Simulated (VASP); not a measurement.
Output of a VASP run:

File OSZICAR:
```
...
DAV:  11    -0.408904508033E+01   -0.17398E-04   -0.53520E-05  1287   0.833E-02    0.124E-02
DAV:  12    -0.408904271925E+01    0.23611E-05   -0.11698E-05  1348   0.502E-02    0.517E-03
DAV:  13    -0.408904301749E+01   -0.29824E-06   -0.17548E-06  1272   0.891E-03    0.318E-03
DAV:  14    -0.408904292873E+01    0.88765E-07   -0.13266E-07  1065   0.397E-03
   1 F= -.24412089E+00 E0= -.24418374E+00  d E =-.244121E+00
       N       E                     dE             d eps       ncg     rms          rms(c)
DAV:   1    -0.188877975556E+02   -0.14799E+02   -0.27161E+02  1357   0.198E+02    0.364E+01
DAV:   2    -0.396651167030E+01    0.14921E+02   -0.58578E+01  1227   0.998E+01    0.775E+00
DAV:   3    -0.328105769855E+01    0.68545E+00   -0.26678E+00  1327   0.172E+01    0.407E+00
DAV:   4    -0.314295191739E+01    0.13811E+00   -0.51733E-01  1277   0.466E+00    0.213E+00
DAV:   5    -0.314598522746E+01   -0.30333E-02   -0.32256E-02  1332   0.205E+00    0.758E-01
DAV:   6    -0.314686903803E+01   -0.88381E-03   -0.92664E-03  1442   0.969E-01    0.223E-01
DAV:   7    -0.314712547804E+01   -0.25644E-03   -0.45804E-04  1397   0.145E-01    0.147E-01
DAV:   8    -0.314716177678E+01   -0.36299E-04   -0.40327E-05  1372   0.551E-02    0.246E-02
DAV:   9    -0.314716268709E+01   -0.91032E-06   -0.49063E-06  1417   0.225E-02    0.548E-03
DAV:  10    -0.314716361552E+01   -0.92842E-06   -0.17745E-06  1307   0.134E-02    0.717E-03
DAV:  11    -0.314716357353E+01    0.41991E-07   -0.16031E-07  1086   0.459E-03
   2 F= -.27477389E+00 E0= -.27479916E+00  d E =-.306530E-01
       N       E                     dE             d eps       ncg     rms          rms(c)
DAV:   1    -0.658946949569E+01   -0.34423E+01   -0.59180E+01  1257   0.106E+02    0.185E+01
DAV:   2    -0.424838082128E+01    0.23411E+01   -0.52865E+00  1267   0.364E+01    0.770E+00
DAV:   3    -0.394266710807E+01    0.30571E+00   -0.56217E-01  1307   0.899E+00    0.720E+00
DAV:   4    -0.386467663426E+01    0.77990E-01   -0.11147E-01  1252   0.282E+00    0.190E+00
DAV:   5    -0.386060891887E+01    0.40677E-02   -0.75156E-03  1322   0.107E+00    0.445E-01
DAV:   6    -0.386063399873E+01   -0.25080E-04   -0.18601E-03  1327   0.454E-01    0.730E-02
DAV:   7    -0.386072684700E+01   -0.92848E-04   -0.21556E-04  1437   0.151E-01    0.785E-02
DAV:   8    -0.386074150875E+01   -0.14662E-04   -0.19476E-05  1327   0.417E-02    0.109E-02
DAV:   9    -0.386074219783E+01   -0.68908E-06   -0.40942E-06  1427   0.276E-02    0.527E-03
DAV:  10    -0.386074230905E+01   -0.11122E-06   -0.29849E-07  1292   0.440E-03    0.980E-04
DAV:  11    -0.386074237037E+01   -0.61317E-07   -0.44283E-08   981   0.234E-03
   3 F= -.56523329E+00 E0= -.56530649E+00  d E =-.321112E+00
       N       E                     dE             d eps       ncg     rms          rms(c)
DAV:   1    -0.385206580903E+01    0.86765E-02   -0.32166E-02  1272   0.238E+00    0.291E-01
DAV:   2    -0.385065825093E+01    0.14076E-02   -0.32924E-03  1287   0.957E-01    0.113E-01
DAV:   3    -0.385050739205E+01    0.15086E-03   -0.44128E-04  1277   0.237E-01    0.111E-01
DAV:   4    -0.385049607373E+01    0.11318E-04   -0.46823E-05  1302   0.734E-02    0.858E-03
DAV:   5    -0.385049480762E+01    0.12661E-05   -0.15967E-05  1352   0.662E-02    0.100E-02
DAV:   6    -0.385049496809E+01   -0.16047E-06   -0.23909E-06  1327   0.225E-02    0.180E-03
DAV:   7    -0.385049499604E+01   -0.27952E-07   -0.33974E-08   691   0.178E-03
   4 F= -.56540350E+00 E0= -.56547663E+00  d E =-.321283E+00
```

File OUTCAR:
```
------------------------ aborting loop because EDIFF is reached ----------------------------------------
  FORCE on cell =-STRESS in cart. coord.  units (eV):
  Direction    XX          YY          ZZ          XY          YZ          ZX
  --------------------------------------------------------------------------------------
  Total        3.2807639      3.2807639      3.2807639     -0.0000000      0.0000000     -0.0000000
  in kB       99.8682646     99.8682646     99.8682646     -0.0000000      0.0000000     -0.0000000
  external PRESSURE =      -0.1317354 kB  Pullay stress =     100.0000000 kB
  volume of cell :       52.63
      direct lattice vectors                 reciprocal lattice vectors
     0.000000000  2.974468351  2.974468351    -0.168097267  0.168097267  0.168097267
     2.974468351  0.000000000  2.974468351     0.168097267 -0.168097267  0.168097267
     2.974468351  2.974468351  0.000000000     0.168097267  0.168097267 -0.168097267
  FREE ENERGIE OF THE ION-ELECTRON SYSTEM (eV)
  ---------------------------------------------------
  free  energy   TOTEN  =        -3.8504949960 eV

  energy  without entropy=       -3.8507143751  energy(sigma->0) =       -3.85056812
  enthalpy is  TOTEN    =        -0.5654035001 eV   P V=        3.2850914959

 reached required accuracy - stopping structural energy minimisation
```
(Selected blocks of OUTCAR.)

### POSCAR
```
HgSe
1
   -0.0000000000     3.1346522987     3.1346522987
    3.1346522987    -0.0000000000     3.1346522987
    3.1346522987     3.1346522987    -0.0000000000
Hg Se
1 1
Direct
  1.0000000000   0.0000000000   0.0000000000
  0.2500000000   0.2500000000   0.2500000000
```

Problem. Reconstruct the remaining input files.

Solution. One answer among several that fit: the input of the run itself, PBE GGA, plane waves, VASP's PBE PAW potentials (set 64).

**KPOINTS**
```
Automatic
0
Gamma
  10 10 10
0 0 0
```

### INCAR
```
SYSTEM = HgSe
PREC = Accurate
ENCUT = 480
EDIFF = 1E-7
NELM = 100
ALGO = Normal
LREAL = .FALSE.
LASPH = .TRUE.
ISMEAR = 1
SIGMA = 0.1
GGA = PE
LMAXMIX = 6
LWAVE = .FALSE.
LCHARG = .FALSE.
ISIF = 3
IBRION = 2
NSW = 40
EDIFFG = -0.01
PSTRESS = 100
```

POTCAR, in this order: Hg Se (PBE.64 set). Program: vasp_std.

Energy and stress use the plane-wave basis of the starting cell.

The compound is HgSe in the zinc blende structure. This run relaxes it under an external pressure of 10 GPa. Symmetry was kept, so distortions that lower it aren't found.
